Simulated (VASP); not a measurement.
Method: PBE GGA, VASP's PBE PAW potentials (set 64) (plane waves; VASP). For the first row: Run with 520 eV cut-off, 6×6×6 Γ-centred mesh, Gaussian smearing of 0.050 eV, potentials Mg Ge_d.

| system | energy (eV/atom) |
|---|---|
| Mg2Ge (antifluorite) | -2.7787 |
| Mg atom | -0.0009 |
| Ge atom | -0.7637 |

Atoms are spin-polarised in a large box without symmetry, with the spin fixed by Hund's rule, but the Ge atom's two 4p electrons are smeared over all three 4p orbitals. A state with whole occupations may lie lower, which would make the cohesive energy smaller. No zero-point energy is added.

Question: What is the cohesive energy per atom of Mg$_{2}$Ge?

Answer: The references average (2×(-0.0009) + 1×(-0.7637))/3 = -0.2552 eV, so the cohesive energy is -0.2552 − (-2.7787) = 2.524 eV/atom.
